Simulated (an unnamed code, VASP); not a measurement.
# WSeS (WSSe monolayer): VASP beside the unnamed code, part 2 of 2

One calculation is typed for both programs; each brings its own data sets and cutoff. How far apart do they land?

VASP 6.6.1 and the unnamed code.

So far: The structure; VASP: band structure, PBE; the unnamed code: band structure, PBE.

## Step 4: Comparison

Known differences besides the potentials themselves: the data sets hold 36 valence electrons in the unnamed code (default PAW (the set named soft_2) files) and 26 in VASP; the cutoff is 420 eV in the unnamed code and 340 eV in VASP. Total energies have different zeros and are not compared.

Both answers:

| quantity | unnamed code | VASP | difference |
| --- | --- | --- | --- |
| gap over the path points (eV) | 1.689 | 1.686 | +0.003 |

Forces (eV/Å; atoms numbered as in POSCAR):

| atom | unnamed code x, y, z | VASP x, y, z |
| --- | --- | --- |
| W1 | 0.000, 0.000, -0.016 | 0.000, 0.000, -0.010 |
| S2 | 0.000, 0.000, 0.063 | 0.000, 0.000, 0.084 |
| Se3 | 0.000, 0.000, -0.047 | 0.000, 0.000, -0.074 |

Levels at points of the path, from each program's valence-band top (eV; 4 filled, then empty):

| k (reciprocal lattice) | unnamed code | VASP |
| --- | --- | --- |
| 0.000 0.000 0.000 | -2.18 -1.28 -1.28 -0.06 2.91 2.91 3.15 | -2.18 -1.28 -1.28 -0.06 2.90 2.90 3.15 |
| 0.136 0.000 0.000 | -2.52 -1.60 -1.33 -0.22 2.35 2.73 2.83 | -2.52 -1.61 -1.33 -0.22 2.35 2.73 2.83 |
| 0.318 0.000 0.000 | -2.85 -1.90 -1.38 -1.08 2.25 2.43 3.44 | -2.85 -1.90 -1.38 -1.08 2.24 2.43 3.43 |
| 0.500 0.000 0.000 | -3.21 -2.10 -1.03 -0.90 2.61 2.96 3.84 | -3.21 -2.10 -1.03 -0.90 2.61 2.96 3.83 |
| 0.470 0.061 0.000 | -3.24 -2.09 -1.48 -0.64 2.59 3.00 3.92 | -3.24 -2.09 -1.48 -0.64 2.58 3.00 3.92 |
| 0.409 0.182 0.000 | -3.34 -2.87 -2.12 -0.33 2.25 3.28 3.58 | -3.34 -2.87 -2.12 -0.33 2.25 3.27 3.57 |
| 0.348 0.303 0.000 | -3.77 -3.24 -2.29 -0.03 1.73 3.13 3.73 | -3.77 -3.24 -2.28 -0.03 1.72 3.13 3.73 |
| 0.333 0.333 0.000 | -3.78 -3.23 -2.30 0.00 1.69 3.12 3.76 | -3.78 -3.23 -2.30 0.00 1.69 3.12 3.75 |
| 0.303 0.303 0.000 | -3.75 -3.27 -2.23 -0.11 1.83 3.15 3.63 | -3.74 -3.28 -2.23 -0.11 1.83 3.15 3.63 |
| 0.182 0.182 0.000 | -3.37 -2.21 -1.47 -0.71 1.84 2.65 2.99 | -3.37 -2.22 -1.47 -0.72 1.84 2.65 2.98 |

The forces differ by 12 meV/Å r.m.s., which is 31.1 % of the r.m.s. force of 0.04 eV/Å (both taken over all components). Among the levels compared at these points, filled levels agree within 4 meV and empty ones within 7 meV.

## Step 5: VASP: single point, PBE

A single point gives forces, pressure and levels at one fixed geometry, so differences don't come from the geometry; what else differs is listed under the comparison. The cell compared in this pair holds 164.91 Å³, against 100.78 Å³ for the pair before.

INCAR

```
SYSTEM = WSeS
PREC = Accurate
ENCUT = 340
EDIFF = 1E-08
NELM = 100
ISMEAR = 0
SIGMA = 0.01
LREAL = .FALSE.
ALGO = Normal
GGA = PE
NBANDS = 19
LASPH = .TRUE.
LORBIT = 11
LWAVE = .TRUE.
LCHARG = .FALSE.
KPAR = 8
```

POSCAR

```
WSeS
1.0
    3.2525000000      0.0000000000      0.0000000000
   -1.6262500000      2.8167476258      0.0000000000
    0.0000000000      0.0000000000     18.0000000000
W S Se
1 1 1
Direct
    0.3333333333      0.6666666667      0.5032840968
    0.6666666667      0.3333333333      0.5884637034
    0.6666666667      0.3333333333      0.4082521999
```

KPOINTS

```
Automatic mesh
0
Gamma
9 9 1
0 0 0
```

Potentials, in the order of the species: W_sv_GW, S_GW and Se_GW (PBE family, release 64).

Started as:

```
mpirun -np 8 vasp_std
```

Numbers of over 12 decimals in the logs are rounded to 6 here.

What it wrote:

```text
[banner, memory and clock lines left out]
running    8 mpi-ranks, on    1 nodes
[...]
[... a notice as in an earlier step ...]

 LDA part: xc-table for (Slater+PW92), standard interpolation
 POSCAR, INCAR and KPOINTS ok, starting setup
[...]
entering main loop
       N       E                     dE             d eps       ncg     rms          rms(c)
DAV:   1     0.177646659497E+03    0.17765E+03   -0.11186E+04   616   0.796E+02
DAV:   2    -0.145099478170E+02   -0.19216E+03   -0.18980E+03   672   0.244E+02
DAV:   3    -0.270270414974E+02   -0.12517E+02   -0.12468E+02   696   0.675E+01
DAV:   4    -0.272155834517E+02   -0.18854E+00   -0.18793E+00   693   0.783E+00
[...]
DAV:  24    -0.246690732807E+02   -0.18827E-06   -0.52109E-09   500   0.218E-04    0.165E-04
DAV:  25    -0.246690733104E+02   -0.29700E-07   -0.61738E-10   418   0.892E-05    0.104E-04
DAV:  26    -0.246690733168E+02   -0.63214E-08   -0.17862E-10   375   0.468E-05
   1 F= -.24669073E+02 E0= -.24669073E+02  d E =-.823541E-81
 writing wavefunctions
```

From OUTCAR (step 5):

```text
  Total       -0.5029875     -0.5029875     -0.3765870      0.0000000      0.0000000      0.0000000
  in kB       -4.8868616     -4.8868616     -3.6587961      0.0000000      0.0000000      0.0000000
  external PRESSURE =      -4.4775064 kB  Pullay stress =       0.0000000 kB

 POSITION                                       TOTAL-FORCE (eV/Angst)
 -----------------------------------------------------------------------------------
     -0.00000      1.87783      9.05911        -0.000000      0.000000     -0.010810
      1.62625      0.93892     10.59235        -0.000000      0.000000      0.084019
      1.62625      0.93892      7.34854         0.000000     -0.000000     -0.073209
 -----------------------------------------------------------------------------------
    total drift:                                0.000001     -0.000001      0.001831

  FREE ENERGIE OF THE ION-ELECTRON SYSTEM (eV)
  ---------------------------------------------------
  free  energy   TOTEN  =       -24.6690733168 eV

  energy  without entropy=      -24.6690733168  energy(sigma->0) =      -24.66907332

[... 1 part as in an earlier step ...]

[... 2 further parts left out ...]
[key lines of the parts left out:]
E-fermi :  -1.1049
```

## Step 6: unnamed code: single point, PBE

The same cell, functional, mesh and smearing now go to the unnamed code, which takes its cutoff from its data sets.

input.yaml

```yaml
crystal:
  lattice:
    - [3.2525, 0.0, 0.0]
    - [-1.62625, 2.8167476258, 0.0]
    - [0.0, 0.0, 18.0]
  atoms:
    - { symbol: W, position: [0.3333333333, 0.6666666667, 0.5032840968] }
    - { symbol: S, position: [0.6666666667, 0.3333333333, 0.5884637034] }
    - { symbol: Se, position: [0.6666666667, 0.3333333333, 0.4082521999] }
hamiltonian:
  xc: pbe
  pseudopotentials: { kind: paw }
kpoints:
  mp_grid: { grid: [9, 9, 1] }
scf:
  occupations: { method: gaussian, width: 0.01 }
  n_extra_bands: 4
output:
  forces: true
  eigenvalues: true
```

Started as:

```
dft run input.yaml --threads 2 --pin off --max-ram 4608MiB --backend cpu --events-out ev --progress --plain --runs-dir out
```

What it wrote:

```text
[...]
Crystal: 3 atoms, lattice volume = 164.906 Å³
Basis set: ecut = 420 eV, 3277 PW (Γ), exchange–correlation on 48×48×250 points (8 copies of the dense FFT grid, shifted against one another)
Bands: 22, of which v1, the nominal top of the filled ones, is band 18 counted from 1 (17 counted from 0)
Symmetry: 6 space group operations
[...]
k-points: 12 of 81 (time reversal used)
[...]
max |Σ_I F_I| component: 6.41e-6 eV/Å
--- Band table (eV; the first three rows and the last of 12) ---
  k-point 0: bands = [... 14 lower, -1.6261, -0.7152, -0.7152, 0.5155, 3.4722, 3.4722, 3.7119, 3.7119]
  k-point 1: bands = [... 14 lower, -1.9450, -0.9567, -0.7348, 0.4184, 3.0931, 3.3132, 3.4710, 3.8359]
  k-point 2: bands = [... 14 lower, -1.9599, -1.1256, -1.0263, -0.0638, 2.6303, 3.1226, 3.4951, 4.4457]
  k-point 11: bands = [... 14 lower, -3.2192, -2.6671, -1.7362, 0.5635, 2.2530, 3.6836, 4.3222, 5.7533]
[key lines of the parts left out:]
SCF converged after 8 iterations
Free energy (F): -16758.019127 eV
Fermi energy:    1.408250 eV
```

The job ended after 3.5 s (2 threads of Arm Neoverse N1, shared host; peak memory 0.37 GiB).

## Step 7: Side by side

The two programs side by side:

| quantity | unnamed code | VASP | difference |
| --- | --- | --- | --- |
| gap on the k mesh (eV) | 1.690 | 1.687 | +0.003 |

Forces (eV/Å; atoms numbered as in POSCAR):

| atom | unnamed code x, y, z | VASP x, y, z |
| --- | --- | --- |
| W1 | 0.000, 0.000, -0.019 | 0.000, 0.000, -0.011 |
| S2 | 0.000, 0.000, 0.064 | 0.000, 0.000, 0.084 |
| Se3 | 0.000, 0.000, -0.045 | 0.000, 0.000, -0.073 |

The forces differ by 12 meV/Å r.m.s., which is 32.1 % of the r.m.s. force of 0.04 eV/Å (both taken over all components). A gap on the mesh is an upper bound, since the band edges may lie between its points; neither run holds spin-orbit coupling, which can move the band edges of a compound of W.

## Step 8: What came out

```
difference in gap over the path points (band structure, PBE) : 0.0032 eV
r.m.s. force difference (band structure, PBE)                : 12 meV/Å
r.m.s. force difference (single point, PBE)                  : 12 meV/Å
```

The r.m.s. force difference is 12 meV/Å (single point, PBE), at about the 12 meV/Å picked in this series as the mark of a large difference. Such differences can come from data sets, numerical settings and the points named under the comparisons, not from the functional's error against experiment.

[Lines on the potential files, build, host, timing and source positions are cut from VASP's logs without a mark.]

[Logs are printed without paths, hosts, clocks, repeated set-up lines and the standing remarks that a program may print on its own settings, such as how far it seeks lower states.]

[Hosts, paths, dates, database ids (printed as entryN), source tags and the programs' standing remarks are cut or masked in the printed files.]
